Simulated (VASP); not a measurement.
# Ir (R-3m) in VASP: further runs

Ir is run at these levels: PBE; tasks: single point.

All numbers are computed with VASP 6.6.1; they aren't measurements. Logs are shortened: lines on timing, memory, paths and dates and some standing lists are left out, and cuts for length are marked.

## (1) The cell of the first run

The structure is trigonal, space group R-3m (No. 166). Conventional cell: a = 2.701 Å, b = 2.701 Å, c = 6.754 Å, α = 90.00°, β = 90.00°, γ = 120.00°. Within 3.6 Å of Ir (site symmetry -3m) lie 12 Ir at 2.70 to 2.74 Å.

## (2) Single point, PBE

Contents of INCAR:

```
PREC = Accurate
ENCUT = 520
EDIFF = 1E-6
ISMEAR = -1
SIGMA = 0.1
LREAL = F
LASPH = T
NELM = 100
ALGO = Normal
ISIF = 2
LWAVE = F
LCHARG = F
GGA = PE
NBANDS = 20
```

Contents of KPOINTS:

```
regular mesh
0
Gamma
  18 18 5
```

Contents of POSCAR:

```
Ir
1.0
    2.7010000000      0.0000000000      0.0000000000
   -1.3505000000      2.3391346156      0.0000000000
    0.0000000000      0.0000000000      6.7542570035
Ir
3
Direct
    0.0000000000      0.0000000000      0.0000000000
    0.3333333333      0.6666666667      0.3333333333
    0.6666666667      0.3333333333      0.6666666667
```

Potentials or basis: VASP PAW PBE potentials, release 64 (Ir).

Command:

```sh
$ cat potpaw_PBE.64/Ir/POTCAR > POTCAR
$ mpirun -np 1 vasp_std > vasp.out
```

OUTCAR:

```text
PREC = Accurate
   ENCUT = 520
   EDIFF = 1E-6
   ISMEAR = -1
   LREAL = F
   LASPH = T
   NELM = 100
   ISIF = 2
   GGA = PE

 ion  position               nearest neighbor table
   1  0.000  0.000  0.000-   2 2.74   3 2.74   2 2.74   3 2.74   3 2.74   2 2.74
   2  0.333  0.667  0.333-   1 2.74   1 2.74   1 2.74   3 2.74   3 2.74   3 2.74
   3  0.667  0.333  0.667-   1 2.74   1 2.74   1 2.74   2 2.74   2 2.74   2 2.74

  LATTYP: Found a hexagonal cell.
 ALAT       =     2.7010000000
 C/A-ratio  =     2.5006505011

  Lattice vectors:

 A1 = (   2.7010000000,   0.0000000000,   0.0000000000)
 A2 = (  -1.3505000000,   2.3391346156,   0.0000000000)
 A3 = (   0.0000000000,   0.0000000000,   6.7542570035)

Analysis of symmetry for initial positions (statically):
=====================================================================
 Subroutine PRICEL returns following result:

  LATTYP: Found a trigonal (rhomboedric) cell.
 ALAT       =     2.7387383684
 COS(alpha) =     0.5136845350

  Lattice vectors:

 A1 = (   1.3504999999,  -0.7797115385,   2.2514190009)
 A2 = (  -0.0000000001,   1.5594230771,   2.2514190009)
 A3 = (  -1.3504999997,  -0.7797115387,   2.2514190016)

   3 primitive cells build up your supercell.

 Routine SETGRP: Setting up the symmetry group for a
 hexagonal supercell.

 Subroutine GETGRP returns: Found 12 space group operations
 (whereof 12 operations were pure point group operations)
 out of a pool of 24 trial point group operations.

The static configuration has the point symmetry D_3d.

Analysis of symmetry for dynamics (positions and initial velocities):
=====================================================================
 Subroutine PRICEL returns following result:

  LATTYP: Found a trigonal (rhomboedric) cell.
 ALAT       =     2.7387383684
 COS(alpha) =     0.5136845350

  Lattice vectors:

 A1 = (   1.3504999999,  -0.7797115385,   2.2514190009)
 A2 = (  -0.0000000001,   1.5594230771,   2.2514190009)
 A3 = (  -1.3504999997,  -0.7797115387,   2.2514190016)

   3 primitive cells build up your supercell.

 Routine SETGRP: Setting up the symmetry group for a
 hexagonal supercell.

 Subroutine GETGRP returns: Found 12 space group operations
 (whereof 12 operations were pure point group operations)
 out of a pool of 24 trial point group operations.

The dynamic configuration has the point symmetry D_3d.

 Subroutine INISYM returns: Found 12 space group operations
 (whereof 12 operations are pure point group operations),
 and found     3 'primitive' translations

----------------------------------------------------------------------------------------

                                     Primitive cell

  volume of cell :      14.2245

  direct lattice vectors                    reciprocal lattice vectors
     1.350500000 -0.779711538  2.251419001     0.370233247 -0.213754265  0.148054775
    -0.000000000  1.559423077  2.251419001    -0.000000000  0.427508530  0.148054775
    -1.350500000 -0.779711539  2.251419002    -0.370233247 -0.213754265  0.148054775

  length of vectors
     2.738738368  2.738738369  2.738738369     0.452419893  0.452419893  0.452419893

  position of ions in fractional coordinates (direct lattice)
     0.000000000  0.000000000  0.000000000

  ion indices of the primitive-cell ions
   primitive index   ion index
                 1           1

----------------------------------------------------------------------------------------

 KPOINTS: regular mesh

Automatic generation of k-mesh.
 Grid dimensions read from file:
 generate k-points for:   18   18    5

 Generating k-lattice:

  Cartesian coordinates                     Fractional coordinates (reciprocal lattice)
     0.020568514  0.011875237  0.000000000     0.055555556  0.000000000  0.000000000
     0.000000000  0.023750474  0.000000000     0.000000000  0.055555556  0.000000000
     0.000000000  0.000000000  0.029610955     0.000000000  0.000000000  0.200000000

  Length of vectors
     0.023750474  0.023750474  0.029610955

  Shift w.r.t. Gamma in fractional coordinates (k-lattice)
     0.000000000  0.000000000  0.000000000

 Subroutine IBZKPT returns following result:
 ===========================================

 Found    165 irreducible k-points:

 Following reciprocal coordinates:
            Coordinates               Weight
  0.000000  0.000000  0.000000      1.000000
  0.055556 -0.000000  0.000000      6.000000
  0.111111 -0.000000  0.000000      6.000000
  0.166667 -0.000000  0.000000      6.000000
  0.222222 -0.000000  0.000000      6.000000
  0.277778 -0.000000  0.000000      6.000000
[... 16 lines left out ...]
  0.333333  0.111111  0.000000     12.000000
  0.388889  0.111111  0.000000     12.000000
 [... further k-points ...]
   k-points           NKPTS =    165   k-points in BZ     NKDIM =    165   number of bands    NBANDS=     20
   number of dos      NEDOS =    301   number of ions     NIONS =      3
   total plane-waves  NPLWV =  20000
   dimension x,y,z NGX =    20 NGY =   20 NGZ =   50
   dimension x,y,z NGXF=    40 NGYF=   40 NGZF=  100
   ions per type =               3
   NGX,Y,Z   is equivalent  to a cutoff of  12.31, 12.31, 12.31 a.u.
   NGXF,Y,Z  is equivalent  to a cutoff of  24.62, 24.62, 24.61 a.u.
 SYSTEM =  unknown system
   PREC   = accura    normal or accurate (medium, high low for compatibility)
   ISTART =      0    job   : 0-new  1-cont  2-samecut
   ICHARG =      2    charge: 1-file 2-atom 10-const
   ISPIN  =      1    spin polarized calculation?
   LNONCOLLINEAR =      F non collinear calculations
   LSORBIT =      F    spin-orbit coupling
   LASPH  =      T    aspherical Exc in radial PAW
   ENCUT  =  520.0 eV  38.22 Ry    6.18 a.u.   5.02  5.02 12.56*2*pi/ulx,y,z
   NELM   =    100;   NELMIN=  2; NELMDL= -5     # of ELM steps
   EDIFF  = 0.1E-05   stopping-criterion for ELM
   LREAL  =      F    real-space projection
   EDIFFG = 0.1E-04   stopping-criterion for IOM
   NSW    =      0    number of steps for IOM
   IBRION =     -1    ionic relax: 0-MD 1-quasi-New 2-CG
   NFREE  =      0    steps in history (QN), initial steepest desc. (CG)
   ISIF   =      2    stress and relaxation
   ISYM   =      2    0-nonsym 1-usesym 2-fastsym
   POTIM  = 0.5000    time-step for ionic-motion
   TEBEG  =    0.0;   TEEND  =   0.0 temperature during run
   PSTRESS=    0.0 pullay stress
   NELECT =      27.0000    total number of electrons
   NUPDOWN=      -1.0000    fix difference up-down
   EMIN   =  10.00;   EMAX   =-10.00  energy-range for DOS
   EFERMI =   0.00;   METHOD = LEGACY
   ISMEAR =    -1;   SIGMA  =   0.10  broadening in eV -4-tet -1-fermi 0-gaus
   EFERMI_NEDOS =   21; number of points for ismear=-14 and -15
   IALGO  =     38    algorithm
   IMIX   =      4    mixing-type and parameters
     AMIX     =   0.40;   BMIX     =  1.00
     AMIX_MAG =   1.60;   BMIX_MAG =  1.00
  volume/ion in A,a.u.               =      14.22        95.99
  Fermi-wavevector in a.u.,A,eV,Ry     =   1.405433  2.655884 26.874816  1.975243
  Thomas-Fermi vector in A             =   2.527895
   LORBIT       =      0    0 simple, 1 ext, 2 COOP (PROOUT), +10 PAW based schemes
   GGA     = PE    functional components
   LHFCALC =     F    Hartree Fock is set to
   AEXX    =    0.0000 exact exchange contribution
   IVDW    =     0    specifies the selected vdW correction
   LEPSILON=     F    determine dielectric tensor
   LRPA    =     F    only Hartree local field effects (RPA)
 non-spin polarized calculation
  energy-cutoff  :      520.00
  volume of cell :       42.67
 maximum number of plane-waves:      1173
   NGX =  9   NGY =  9   NGZ = 25

 number of electron      27.0000000 magnetization

 Free energy of the ion-electron system (eV)
  ---------------------------------------------------
  ext. energy  EPLUGINS =         0.00000000
  ---------------------------------------------------
  free energy    TOTEN  =       -26.55640042 eV

  energy without entropy =      -26.46600310  energy(sigma->0) =      -26.51120176

 E-fermi :  10.2991     XC(G=0): -13.9551

 val. band max:       10.2813226185   @ k =  -0.0556   0.3889   0.4000
 cond. band min:      10.3034330162   @ k =   0.3333   0.3333   0.0000
 fundamental gap:      0.0221103976
 Fermi energy:        10.2991379938

 k-point     1 :       0.0000    0.0000    0.0000
  band No.  band energies     occupation
      1      -0.7487      2.00000
      2       2.0387      2.00000
      3       2.0387      2.00000
      4       6.2508      2.00000
      5       6.5561      2.00000
      6       6.5561      2.00000
[... 12 lines left out ...]
     19      21.2224      0.00000
     20      21.2224      0.00000

 k-point     2 :       0.0556   -0.0000    0.0000
  band No.  band energies     occupation
      1      -0.6247      2.00000
      2       2.1600      2.00000
      3       2.1648      2.00000
      4       6.3068      2.00000
      5       6.4790      2.00000
      6       6.5255      2.00000
[... 12 lines left out ...]
     19      21.2758      0.00000
     20      21.2835      0.00000

 k-point     3 :       0.1111   -0.0000    0.0000
  band No.  band energies     occupation
      1      -0.2626      2.00000
      2       2.4909      2.00000
      3       2.5350      2.00000
      4       5.9931      2.00000
      5       6.1410      2.00000
      6       6.2537      2.00000
[... 12 lines left out ...]
     19      21.3913      0.00000
     20      21.4518      0.00000

 k-point     4 :       0.1667   -0.0000    0.0000
  band No.  band energies     occupation
      1       0.3044      2.00000
      2       2.9198      2.00000
      3       3.1037      2.00000
      4       5.3148      2.00000
      5       5.7136      2.00000
      6       5.9691      2.00000
[... 429 lines left out ...]
 k-point    23 :       0.3333    0.1111    0.0000
  band No.  band energies     occupation
      1       3.0030      2.00000
      2       3.1313      2.00000
      3       3.5315      2.00000
      4       3.8225      2.00000
      5       5.0504      2.00000
      6       5.8383      2.00000
[... 12 lines left out ...]
     19      18.1262      0.00000
     20      20.6330      0.00000

 k-point    24 :       0.3889    0.1111    0.0000
  band No.  band energies     occupation
      1       2.8019      2.00000
      2       3.3250      2.00000
      3       3.3577      2.00000
      4       3.6151      2.00000
      5       5.1345      2.00000
      6       5.6428      2.00000
[... 12 lines left out ...]
     19      17.0901      0.00000
     20      19.7743      0.00000

 [... further k-points ...]

------------------------ aborting loop because EDIFF is reached ----------------------------------------

  FORCE on cell =-STRESS in cart. coord.  units (eV):
  Direction    XX          YY          ZZ          XY          YZ          ZX
  --------------------------------------------------------------------------------------
  -------------------------------------------------------------------------------------
  Total        3.1129191      3.1129191      0.1569527      0.0000000      0.0000000     -0.0000000
  in kB      116.8748402    116.8748402      5.8928054      0.0000000      0.0000000     -0.0000000
  external PRESSURE =      79.8808286 kB  Pullay stress =       0.0000000 kB

 VOLUME and BASIS-vectors are now :
 -----------------------------------------------------------------------------
  energy-cutoff  :      520.00
  volume of cell :       42.67
      direct lattice vectors                 reciprocal lattice vectors
     2.701000000  0.000000000  0.000000000     0.370233247  0.213754265  0.000000000
    -1.350500000  2.339134616  0.000000000     0.000000000  0.427508530  0.000000000
     0.000000000  0.000000000  6.754257004     0.000000000  0.000000000  0.148054775

 POSITION                                       TOTAL-FORCE (eV/Angst)
 -----------------------------------------------------------------------------------
      0.00000      0.00000      0.00000         0.000000     -0.000000      0.000000
     -0.00000      1.55942      2.25142        -0.000000     -0.000000      0.000000
      1.35050      0.77971      4.50284        -0.000000      0.000000     -0.000000
 -----------------------------------------------------------------------------------
    total drift:                               -0.000000      0.000000     -0.000000

  FREE ENERGIE OF THE ION-ELECTRON SYSTEM (eV)
  ---------------------------------------------------
  free  energy   TOTEN  =       -26.5564004243 eV

  energy  without entropy=      -26.4660031048  energy(sigma->0) =      -26.51120176
```

Wall time 99 s (1 thread of Intel Xeon Platinum 8259CL at 2.50GHz (Skylake/Cascade Lake), shared host); peak memory 0.24 GiB.

Results:

- Free energy: -26.5564 eV
- Pressure: 8.0 GPa
- Band gap on the k mesh: zero (an odd number of electrons rules out a gap without spin polarisation)

Levels at points of the mesh, in eV from the Fermi level:
```
           k point  band 9  band 10  band 11  band 12  band 13  band 14  band 15  band 16  band 17  band 18
(0.00, 0.00, 0.00)   -3.62    -3.62    -3.56    -3.56    -1.17    -1.17    -0.17    -0.17    -0.17    -0.17
(0.50, 0.00, 0.00)   -2.88    -2.88     0.85     1.11     1.11     1.47     1.49     1.72     3.18     3.18
```

Caveat: the cell stands under pressure; spin-orbit coupling is left out, which moves the levels of the heavy elements.

## (3) Single point, PBE

Contents of INCAR:

```
SYSTEM = Ir
PREC     = Accurate       ! precision mode
ENCUT    = 520            ! plane-wave cutoff, eV
EDIFF    = 1E-6           ! SCF threshold, eV
ISMEAR   = -1             ! smearing method
SIGMA    = 0.1            ! smearing width, eV
LREAL    = .FALSE.        ! projectors in reciprocal space
LASPH    = .TRUE.         ! aspherical terms in the spheres
NELM     = 100            ! most SCF steps
ALGO     = Normal         ! electronic algorithm
ISIF     = 2              ! what is computed and relaxed
LWAVE    = .FALSE.        ! write WAVECAR
LCHARG   = .FALSE.        ! write CHGCAR
GGA      = PE             ! functional
NBANDS   = 20             ! bands
```

Contents of KPOINTS:

```
Automatic mesh
0
G
  18 18 5
  0 0 0
```

POSCAR, as its differences from that of step 2:

```diff
@@ -4,3 +4,3 @@
    -1.3505000000      2.3391346156      0.0000000000
-    0.0000000000      0.0000000000      6.7542570035
+    0.0000000000      0.0000000000      6.7639120063
 Ir
```

Potentials or basis: VASP PAW PBE potentials, release 64 (Ir).

Command:

```sh
$ cat potpaw_PBE.64/Ir/POTCAR > POTCAR
$ mpirun -np 1 vasp_std > vasp.out
```

Wall time 95 s (1 thread of Intel Xeon Platinum 8259CL at 2.50GHz (Skylake/Cascade Lake), shared host); peak memory 0.24 GiB.

The run converged. Its results:

* Free energy: -26.5565 eV
* Pressure: 7.5 GPa
* Band gap on the k mesh: zero (an odd number of electrons rules out a gap without spin polarisation)

Stress tensor (GPa, compression positive):
```
11.41  0.00  0.00
 0.00 11.41  0.00
 0.00  0.00 -0.41
```

Levels at points of the mesh, in eV from the Fermi level:
| k point | band 9 | band 10 | band 11 | band 12 | band 13 | band 14 | band 15 | band 16 | band 17 | band 18 |
| --- | --- | --- | --- | --- | --- | --- | --- | --- | --- | --- |
| (0.00, 0.00, 0.00) | -3.61 | -3.61 | -3.56 | -3.56 | -1.16 | -1.16 | -0.16 | -0.16 | -0.16 | -0.16 |
| (0.50, 0.00, 0.00) | -2.87 | -2.87 | 0.85 | 1.11 | 1.11 | 1.47 | 1.49 | 1.72 | 3.18 | 3.18 |

Caveat: the cell stands under pressure; spin-orbit coupling is left out, which moves the levels of the heavy elements.
